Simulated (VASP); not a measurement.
La$_{2}$O$_{3}$ (a-type) is relaxed at rising pressure, each step from the one before. Symmetry mostly holds the structure type, and other phases were not tried. The mesh follows the cell, and a change of mesh leaves a small step in the series.

Given:

```
La2O3
1.0
    1.95190    -3.38079     0.00000
    1.95190     3.38079     0.00000
    0.00000     0.00000     6.04143
La O
2 3
Direct
  0.33333   0.66667   0.24547
  0.66667   0.33333   0.75453
  0.00000   0.00000   0.00000
  0.33333   0.66667   0.64572
  0.66667   0.33333   0.35428
```

All values below come from PBEsol GGA, VASP's PBE PAW potentials (set 64) (plane waves; VASP 6.6.1). Settings: 620 eV cut-off, 7×7×4 Γ-centred mesh, Gaussian smearing of 0.050 eV, potentials La O.

```
P (GPa)  V (Å³/atom)  H − H(0) (eV/atom)  space group  k-mesh
-------  -----------  ------------------  -----------  ------
0              15.95               0.000        P-3m1   7×7×4
5              15.30               0.488        P-3m1   7×7×4
10               [?]                 [?]        P-3m1   7×7×4
20             13.92               1.854        P-3m1   7×7×4
30             13.28               2.704        P-3m1   7×7×4
45               [?]                 [?]        P-3m1   7×7×5
```

### Question
Some entries are withheld; supply them.

### Answer

- 45, V (Å³/atom): 12.54
- 45, H − H(0) (eV/atom): 3.912
- 10, V (Å³/atom): 14.79
- 10, H − H(0) (eV/atom): 0.958

Pressures at which the relaxation failed are left out.

The compound is La2O3 in the a-type structure.
